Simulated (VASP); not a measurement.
# MgI2 (P-3m1) in VASP: a series of runs

The runs below take MgI2 through single point, with PBE+D3(BJ).

Everything below comes from runs of VASP 6.6.1. Logs are shortened: lines on timing, memory, paths and dates and some standing lists are left out, and cuts for length are marked.

### Step 1. The structure

Symmetry: P-3m1, No. 164, trigonal system. The conventional cell has a = 4.205 Å, b = 4.205 Å, c = 6.753 Å, α = 90.00°, β = 90.00°, γ = 120.00°. Around I (site symmetry 3m) lie 3 Mg at 2.93 Å. Mg (site symmetry -3m) is surrounded by 6 I at 2.93 Å.

The cell was built by a generator and needn't be a form met in nature.

### Step 2. Single point, PBE+D3(BJ)

INCAR reads:

```
  PREC = Accurate
  ENCUT = 520
  EDIFF = 1E-6
  ISMEAR = 0
  SIGMA = 0.01
  LREAL = False
  LASPH = True
  NELM = 60
  ALGO = Normal
  ISIF = 2
  LWAVE = False
  LCHARG = False
  GGA = PE
  IVDW = 12
  NBANDS = 15
```

KPOINTS reads:

```
Automatic mesh
0
Gamma
  6 6 4
```

POSCAR reads:

```
MgI2
1.0
    4.2050000000      0.0000000000      0.0000000000
   -2.1025000000      3.6416368229      0.0000000000
    0.0000000000      0.0000000000      6.7527528032
I Mg
2 1
Direct
    0.3333333333      0.6666666667     -0.0028166954
    0.6666666667      0.3333333333      0.4853748350
    0.0000000000      0.0000000000      0.2412790698
```

Potentials or basis: VASP PAW PBE potentials, release 64 (I, Mg).

Command:

```bash
$ cat potpaw_PBE.64/I/POTCAR potpaw_PBE.64/Mg/POTCAR > POTCAR
$ mpirun -np 1 vasp_std > vasp.out
```

OUTCAR:

```text
PREC = Accurate
   ENCUT = 520
   EDIFF = 1E-6
   ISMEAR = 0
   LREAL = False
   LASPH = True
   NELM = 60
   ISIF = 2
   GGA = PE
   IVDW = 12
 IVDW          = 12

 ion  position               nearest neighbor table
   1  0.333  0.667  0.997-   3 2.93   3 2.93   3 2.93
   2  0.667  0.333  0.485-   3 2.93   3 2.93   3 2.93
   3  0.000  0.000  0.241-   1 2.93   2 2.93   1 2.93   2 2.93   2 2.93   1 2.93

  LATTYP: Found a hexagonal cell.
 ALAT       =     4.2050000000
 C/A-ratio  =     1.6058865168

  Lattice vectors:

 A1 = (   4.2050000000,   0.0000000000,   0.0000000000)
 A2 = (  -2.1025000000,   3.6416368229,   0.0000000000)
 A3 = (   0.0000000000,   0.0000000000,   6.7527528032)

Analysis of symmetry for initial positions (statically):
=====================================================================
 Subroutine PRICEL returns:
 Original cell was already a primitive cell.

 Routine SETGRP: Setting up the symmetry group for a
 hexagonal supercell.

 Subroutine GETGRP returns: Found 12 space group operations
 (whereof  6 operations were pure point group operations)
 out of a pool of 24 trial point group operations.

The static configuration has the point symmetry C_3v.
 The point group associated with its full space group is D_3d.

Analysis of symmetry for dynamics (positions and initial velocities):
=====================================================================
 Subroutine PRICEL returns:
 Original cell was already a primitive cell.

 Routine SETGRP: Setting up the symmetry group for a
 hexagonal supercell.

 Subroutine GETGRP returns: Found 12 space group operations
 (whereof  6 operations were pure point group operations)
 out of a pool of 24 trial point group operations.

The dynamic configuration has the point symmetry C_3v.
 The point group associated with its full space group is D_3d.

 Subroutine INISYM returns: Found 12 space group operations
 (whereof  6 operations are pure point group operations),
 and found     1 'primitive' translations

----------------------------------------------------------------------------------------

                                     Primitive cell

  volume of cell :     103.4055

  direct lattice vectors                    reciprocal lattice vectors
     4.205000000  0.000000000  0.000000000     0.237812128  0.137300896  0.000000000
    -2.102500000  3.641636823  0.000000000     0.000000000  0.274601793  0.000000000
     0.000000000  0.000000000  6.752752803     0.000000000  0.000000000  0.148087755

  length of vectors
     4.205000000  4.205000000  6.752752803     0.274601793  0.274601793  0.148087755

  position of ions in fractional coordinates (direct lattice)
     0.333333333  0.666666667  0.997183305
     0.666666667  0.333333333  0.485374835
     0.000000000  0.000000000  0.241279070

  ion indices of the primitive-cell ions
   primitive index   ion index
                 1           1
                 2           2
                 3           3

----------------------------------------------------------------------------------------

 KPOINTS: Automatic mesh

Automatic generation of k-mesh.
 Grid dimensions read from file:
 generate k-points for:    6    6    4

 Generating k-lattice:

  Cartesian coordinates                     Fractional coordinates (reciprocal lattice)
     0.039635355  0.022883483  0.000000000     0.166666667  0.000000000  0.000000000
     0.000000000  0.045766965  0.000000000     0.000000000  0.166666667  0.000000000
     0.000000000  0.000000000  0.037021939     0.000000000  0.000000000  0.250000000

  Length of vectors
     0.045766965  0.045766965  0.037021939

  Shift w.r.t. Gamma in fractional coordinates (k-lattice)
     0.000000000  0.000000000  0.000000000

 Subroutine IBZKPT returns following result:
 ===========================================

 Found     24 irreducible k-points:

 Following reciprocal coordinates:
            Coordinates               Weight
  0.000000  0.000000  0.000000      1.000000
  0.166667  0.000000  0.000000      6.000000
  0.333333  0.000000  0.000000      6.000000
  0.500000  0.000000  0.000000      3.000000
  0.166667  0.166667  0.000000      6.000000
  0.333333  0.166667  0.000000     12.000000
[... 16 lines left out ...]
  0.333333  0.166667  0.500000     12.000000
  0.333333  0.333333  0.500000      2.000000
   k-points           NKPTS =     24   k-points in BZ     NKDIM =     24   number of bands    NBANDS=     15
   number of dos      NEDOS =    301   number of ions     NIONS =      3
   total plane-waves  NPLWV =  51200
   dimension x,y,z NGX =    32 NGY =   32 NGZ =   50
   dimension x,y,z NGXF=    64 NGYF=   64 NGZF=  100
   ions per type =               2   1
   NGX,Y,Z   is equivalent  to a cutoff of  12.65, 12.65, 12.31 a.u.
   NGXF,Y,Z  is equivalent  to a cutoff of  25.30, 25.30, 24.62 a.u.
 SYSTEM =  unknown system
   PREC   = accura    normal or accurate (medium, high low for compatibility)
   ISTART =      0    job   : 0-new  1-cont  2-samecut
   ICHARG =      2    charge: 1-file 2-atom 10-const
   ISPIN  =      1    spin polarized calculation?
   LNONCOLLINEAR =      F non collinear calculations
   LSORBIT =      F    spin-orbit coupling
   LASPH  =      T    aspherical Exc in radial PAW
   ENCUT  =  520.0 eV  38.22 Ry    6.18 a.u.   7.82  7.82 12.56*2*pi/ulx,y,z
   NELM   =     60;   NELMIN=  2; NELMDL= -5     # of ELM steps
   EDIFF  = 0.1E-05   stopping-criterion for ELM
   LREAL  =      F    real-space projection
   EDIFFG = 0.1E-04   stopping-criterion for IOM
   NSW    =      0    number of steps for IOM
   IBRION =     -1    ionic relax: 0-MD 1-quasi-New 2-CG
   NFREE  =      0    steps in history (QN), initial steepest desc. (CG)
   ISIF   =      2    stress and relaxation
   ISYM   =      2    0-nonsym 1-usesym 2-fastsym
   POTIM  = 0.5000    time-step for ionic-motion
   TEBEG  =    0.0;   TEEND  =   0.0 temperature during run
   PSTRESS=    0.0 pullay stress
   NELECT =      16.0000    total number of electrons
   NUPDOWN=      -1.0000    fix difference up-down
   EMIN   =  10.00;   EMAX   =-10.00  energy-range for DOS
   EFERMI =   0.00;   METHOD = LEGACY
   ISMEAR =     0;   SIGMA  =   0.01  broadening in eV -4-tet -1-fermi 0-gaus
   EFERMI_NEDOS =   21; number of points for ismear=-14 and -15
   IALGO  =     38    algorithm
   IMIX   =      4    mixing-type and parameters
     AMIX     =   0.40;   BMIX     =  1.00
     AMIX_MAG =   1.60;   BMIX_MAG =  1.00
  volume/ion in A,a.u.               =      34.47       232.60
  Fermi-wavevector in a.u.,A,eV,Ry     =   0.878888  1.660858 10.509746  0.772445
  Thomas-Fermi vector in A             =   1.999037
   LORBIT       =      0    0 simple, 1 ext, 2 COOP (PROOUT), +10 PAW based schemes
   GGA     = PE    functional components
   LHFCALC =     F    Hartree Fock is set to
   AEXX    =    0.0000 exact exchange contribution
   IVDW    =    12    specifies the selected vdW correction
   LEPSILON=     F    determine dielectric tensor
   LRPA    =     F    only Hartree local field effects (RPA)
 non-spin polarized calculation
 Gauss-broadening in eV      SIGMA  =   0.01
  energy-cutoff  :      520.00
  volume of cell :      103.41
 maximum number of plane-waves:      2810
 NGX is ok and might be reduce to    32
   NGX = 15   NGY = 15   NGZ = 25

 number of electron      15.9999998 magnetization

 Free energy of the ion-electron system (eV)
  ---------------------------------------------------
  ext. energy  EPLUGINS =         0.00000000
  ---------------------------------------------------
  free energy    TOTEN  =        -7.69362342 eV

  energy without entropy =       -7.69362342  energy(sigma->0) =       -7.69362342

 E-fermi :   2.4201     XC(G=0):  -8.1886

 val. band max:        2.3712572280   @ k =   0.0000   0.0000   0.0000
 cond. band min:       5.7320787595   @ k =   0.5000   0.0000   0.2500
 fundamental gap:      3.3608215315
 Fermi energy:         2.4200816422

 k-point     1 :       0.0000    0.0000    0.0000
  band No.  band energies     occupation
      1      -9.7871      2.00000
      2      -9.0479      2.00000
      3      -1.2268      2.00000
      4       1.7029      2.00000
      5       1.7029      2.00000
      6       2.1081      2.00000
      7       2.1081      2.00000
      8       2.3713      2.00000
      9       5.8250      0.00000
     10       6.9079      0.00000
     11       8.8248      0.00000
     12       8.8248      0.00000
     13       9.9005      0.00000
     14      10.3423      0.00000
     15      10.3423      0.00000

 k-point     2 :       0.1667    0.0000    0.0000
  band No.  band energies     occupation
      1      -9.6534      2.00000
      2      -8.9881      2.00000
      3      -1.0392      2.00000
      4       0.7693      2.00000
      5       1.3068      2.00000
      6       1.4004      2.00000
      7       2.0732      2.00000
      8       2.2457      2.00000
      9       6.6907      0.00000
     10       7.5630      0.00000
     11       8.3559      0.00000
     12       9.1803      0.00000
     13       9.4501      0.00000
     14      10.1982      0.00000
     15      10.6911      0.00000
[... 365 lines left out ...]
      3      -1.1491      2.00000
      4      -0.6812      2.00000
      5       0.2980      2.00000
      6       0.7172      2.00000
      7       1.6162      2.00000
      8       1.7288      2.00000
      9       6.4971      0.00000
     10       7.9015      0.00000
     11       8.5610      0.00000
     12       9.0932      0.00000
     13       9.3516      0.00000
     14      10.5478      0.00000
     15      11.3446      0.00000

 k-point    24 :       0.3333    0.3333    0.5000
  band No.  band energies     occupation
      1      -8.9376      2.00000
      2      -8.9376      2.00000
      3      -0.8869      2.00000
      4      -0.5091      2.00000
      5      -0.5091      2.00000
      6       0.0780      2.00000
      7       1.7860      2.00000
      8       1.7860      2.00000
      9       7.0629      0.00000
     10       8.0890      0.00000
     11       8.0890      0.00000
     12       9.6724      0.00000
     13      10.3663      0.00000
     14      10.7378      0.00000
     15      10.9407      0.00000

------------------------ aborting loop because EDIFF is reached ----------------------------------------

 Edisp (eV)   -0.91843

 E8    (eV) :    -0.4108

  FORCE on cell =-STRESS in cart. coord.  units (eV):
  Direction    XX          YY          ZZ          XY          YZ          ZX
  --------------------------------------------------------------------------------------
  -------------------------------------------------------------------------------------
  Total      -0.71400    -0.71400    -0.02885     0.00000     0.00000     0.00000
  in kB     -11.06275   -11.06275    -0.44707     0.00000     0.00000     0.00000
  external pressure =       -7.52 kB  Pullay stress =        0.00 kB

 VOLUME and BASIS-vectors are now :
 -----------------------------------------------------------------------------
  energy-cutoff  :      520.00
  volume of cell :      103.41
      direct lattice vectors                 reciprocal lattice vectors
     4.205000000  0.000000000  0.000000000     0.237812128  0.137300896  0.000000000
    -2.102500000  3.641636823  0.000000000     0.000000000  0.274601793  0.000000000
     0.000000000  0.000000000  6.752752803     0.000000000  0.000000000  0.148087755

 POSITION                                       TOTAL-FORCE (eV/Angst)
 -----------------------------------------------------------------------------------
     -0.00000      2.42776      6.73373        -0.000000      0.000000      0.007747
      2.10250      1.21388      3.27762         0.000000      0.000000     -0.007747
      0.00000      0.00000      1.62930        -0.000000      0.000000      0.000000
 -----------------------------------------------------------------------------------
    total drift:                               -0.000000      0.000000     -0.000002

  FREE ENERGIE OF THE ION-ELECTRON SYSTEM (eV)
  ---------------------------------------------------
  free  energy   TOTEN  =        -8.6120573621 eV

  energy  without entropy=       -8.6120573621  energy(sigma->0) =       -8.61205736
```

Wall time 12 s (1 thread of Intel Xeon 6975P-C (Granite Rapids), shared host); peak memory 0.24 GiB.

What came out:

| Item | Value |
| --- | --- |
| Free energy | -8.6121 eV |
| Pressure | -0.8 GPa |
| Largest force | 0.008 eV/Å |
| Band gap on the k mesh | 3.36 eV, indirect (least direct gap 3.45 eV) |
| Dispersion energy per atom | -0.306 eV |

Forces on the atoms (eV/Å):
```
I    0.000  0.000  0.008
I    0.000  0.000 -0.008
Mg   0.000  0.000  0.000
```

Stress tensor (GPa, compression positive):
```
-1.11  0.00  0.00
 0.00 -1.11  0.00
 0.00  0.00 -0.04
```

Caveat: spin-orbit coupling is left out, which moves the levels of the heavy elements.

### Step 3. Single point, PBE+D3(BJ)

This run uses another cell than the first one, of 35.12 Å³/atom, 1.019 times its volume.

INCAR reads:

```
PREC = Accurate ; ENCUT = 520
EDIFF = 1E-7 ; ISMEAR = 0
SIGMA = 0.01 ; LREAL = False
LASPH = True ; NELM = 80
ALGO = Normal ; ISIF = 2
LWAVE = False ; LCHARG = False
GGA = PE ; IVDW = 12
NBANDS = 15
```

KPOINTS is that of step 2.

POSCAR reads:

```
MgI2
1.0
    4.2050000000      0.0000000000      0.0000000000
   -2.1025000000      3.6416368229      0.0000000000
    0.0000000000      0.0000000000      6.8800000000
I Mg
2 1
Direct
    0.3333333333      0.6666666667      0.0000000000
    0.6666666667      0.3333333333      0.4825581395
    0.0000000000      0.0000000000      0.2412790698
```

Potentials or basis: VASP PAW PBE potentials, release 64 (I, Mg).

Command:

```bash
$ cat potpaw_PBE.64/I/POTCAR potpaw_PBE.64/Mg/POTCAR > POTCAR
$ mpirun -np 1 vasp_std > vasp.out
```

OUTCAR:

```text
PREC = Accurate
   ENCUT = 520
   EDIFF = 1E-7
   ISMEAR = 0
   LREAL = False
   LASPH = True
   NELM = 80
   ISIF = 2
   GGA = PE
   IVDW = 12
 IVDW          = 12

 ion  position               nearest neighbor table
   1  0.333  0.667  0.000-   3 2.94   3 2.94   3 2.94
   2  0.667  0.333  0.483-   3 2.94   3 2.94   3 2.94
   3  0.000  0.000  0.241-   2 2.94   2 2.94   2 2.94   1 2.94   1 2.94   1 2.94

  LATTYP: Found a hexagonal cell.
 ALAT       =     4.2050000000
 C/A-ratio  =     1.6361474435

  Lattice vectors:

[... 623 lines left out ...]

 Edisp (eV)   -0.90132

 E8    (eV) :    -0.4033

  FORCE on cell =-STRESS in cart. coord.  units (eV):
  Direction    XX          YY          ZZ          XY          YZ          ZX
  --------------------------------------------------------------------------------------
  -------------------------------------------------------------------------------------
  Total      -0.81233    -0.81233    -0.31663    -0.00000    -0.00000     0.00000
  in kB     -12.35352   -12.35352    -4.81517    -0.00000    -0.00000     0.00000
  external pressure =       -9.84 kB  Pullay stress =        0.00 kB

 VOLUME and BASIS-vectors are now :
 -----------------------------------------------------------------------------
  energy-cutoff  :      520.00
  volume of cell :      105.35
      direct lattice vectors                 reciprocal lattice vectors
     4.205000000  0.000000000  0.000000000     0.237812128  0.137300896  0.000000000
    -2.102500000  3.641636823  0.000000000     0.000000000  0.274601793  0.000000000
     0.000000000  0.000000000  6.880000000     0.000000000  0.000000000  0.145348837

 POSITION                                       TOTAL-FORCE (eV/Angst)
 -----------------------------------------------------------------------------------
     -0.00000      2.42776      0.00000        -0.000000      0.000000      0.034635
      2.10250      1.21388      3.32000         0.000000     -0.000000     -0.034635
      0.00000      0.00000      1.66000         0.000000      0.000000     -0.000000
 -----------------------------------------------------------------------------------
    total drift:                               -0.000000     -0.000000      0.000003

  FREE ENERGIE OF THE ION-ELECTRON SYSTEM (eV)
  ---------------------------------------------------
  free  energy   TOTEN  =        -8.6096267308 eV

  energy  without entropy=       -8.6096267308  energy(sigma->0) =       -8.60962673
```

OSZICAR:

```text
N       E                     dE             d eps       ncg     rms          rms(c)
DAV:   1     0.729849014048E+02    0.72985E+02   -0.56814E+03   720   0.845E+02
DAV:   2    -0.195344824254E+01   -0.74938E+02   -0.69052E+02   992   0.130E+02
DAV:   3    -0.775487933553E+01   -0.58014E+01   -0.57783E+01   958   0.412E+01
DAV:   4    -0.787152515955E+01   -0.11665E+00   -0.11663E+00  1052   0.689E+00
DAV:   5    -0.787244748229E+01   -0.92232E-03   -0.92228E-03   958   0.569E-01    0.387E+00
DAV:   6    -0.773600022722E+01    0.13645E+00   -0.11758E-01   839   0.175E+00    0.265E+00
DAV:   7    -0.770976964501E+01    0.26231E-01   -0.12117E-01   846   0.174E+00    0.771E-01
DAV:   8    -0.770817153875E+01    0.15981E-02   -0.77883E-03   832   0.505E-01    0.259E-01
DAV:   9    -0.770831836483E+01   -0.14683E-03   -0.10429E-03   972   0.194E-01    0.900E-02
DAV:  10    -0.770830483529E+01    0.13530E-04   -0.34666E-05   895   0.400E-02    0.378E-02
DAV:  11    -0.770830994007E+01   -0.51048E-05   -0.12083E-05   930   0.222E-02    0.165E-02
DAV:  12    -0.770831053786E+01   -0.59778E-06   -0.55447E-07   937   0.483E-03    0.810E-03
DAV:  13    -0.770831092145E+01   -0.38359E-06   -0.11721E-07   771   0.207E-03    0.219E-03
DAV:  14    -0.770831100877E+01   -0.87322E-07   -0.16779E-07   853   0.268E-03
   1 F= -.86096267E+01 E0= -.86096267E+01  d E =-.992874E-38
```

It took 15 s on 1 thread of Intel Xeon 6975P-C (Granite Rapids), shared host; peak memory 0.24 GiB.

What came out:

```
Free energy                : -8.6096 eV
Pressure                   : -1.0 GPa
Largest force              : 0.035 eV/Å
Band gap on the k mesh     : 3.45 eV, indirect (least direct gap 3.53 eV)
Dispersion energy per atom : -0.300 eV
```

Forces in eV/Å, atoms in the order of the input:
```
I    0.000  0.000  0.035
I    0.000  0.000 -0.035
Mg   0.000  0.000  0.000
```

Stress tensor (GPa, compression positive):
```
-1.24  0.00  0.00
 0.00 -1.24  0.00
 0.00  0.00 -0.48
```

Caveat: spin-orbit coupling is left out, which moves the levels of the heavy elements.
